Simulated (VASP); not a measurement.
These are PBEsol GGA, VASP's PBE PAW potentials (set 64) (plane waves; VASP) values and carry that method's errors.

Input for VASP

KPOINTS:
```
Regular mesh
0
G
 8 8 7
0 0 0
```

File POSCAR:
```
Ga
1.0
  2.1798205320  -3.7249104417   0.0000000000
  2.1798205320   3.7249104417   0.0000000000
  0.0000000000   0.0000000000   4.3823761951
Ga
4
Direct
  0.1549673198   0.8450326802   0.9165802154
  0.3450326802   0.6549673198   0.4165802154
  0.6549673198   0.3450326802   0.5834197846
  0.8450326802   0.1549673198   0.0834197846
```

INCAR:
```
! general
SYSTEM  = Ga
PREC    = Accurate
ENCUT   = 500
LREAL   = .False.
LASPH   = .True.

! electronic loop
EDIFF   = 1E-6
NELM    = 100
ALGO    = Normal
LMAXMIX = 4

! smearing
ISMEAR  = 1
SIGMA   = 0.1

! functional
GGA     = PS

! ions
IBRION  = 2
NSW     = 40
ISIF    = 3
EDIFFG  = -0.02
PSTRESS = 50

! output
LWAVE   = .False.
LCHARG  = .False.
```

POTCAR, in this order: Ga_d (PBE.64 set). Program: vasp_std.

Task: Estimate the energy per atom (σ→0), band gap (on the k-mesh).

Result: 
```json
{
 "energy per atom (σ→0)": "-3.332 eV/atom",
 "band gap (on the k-mesh)": "none (metal, semimetal or under 0.01 eV)"
}
```

**OSZICAR**
```
...
DAV:   6    -0.133731541961E+02    0.18926E+00   -0.40169E-01  6181   0.963E+00    0.153E+00
DAV:   7    -0.133302856959E+02    0.42869E-01   -0.90330E-02  7480   0.347E+00    0.381E-01
DAV:   8    -0.133260724344E+02    0.42133E-02   -0.18302E-02  5663   0.160E+00    0.488E-02
DAV:   9    -0.133261745212E+02   -0.10209E-03   -0.12258E-03  6097   0.414E-01    0.271E-02
DAV:  10    -0.133261754587E+02   -0.93746E-06   -0.27563E-04  6074   0.212E-01    0.569E-03
DAV:  11    -0.133261751453E+02    0.31342E-06   -0.44494E-05  6113   0.905E-02    0.534E-03
DAV:  12    -0.133261745250E+02    0.62033E-06   -0.89254E-06  6040   0.376E-02
   1 F= -.11105241E+02 E0= -.11105420E+02  d E =-.111052E+02
```

The compound is Ga in the alpha structure. It was relaxed first under an external pressure of 5 GPa. F and E0 in the last line of OSZICAR include the pressure–volume term set by PSTRESS, so they are enthalpies; the energy per atom leaves this term out.
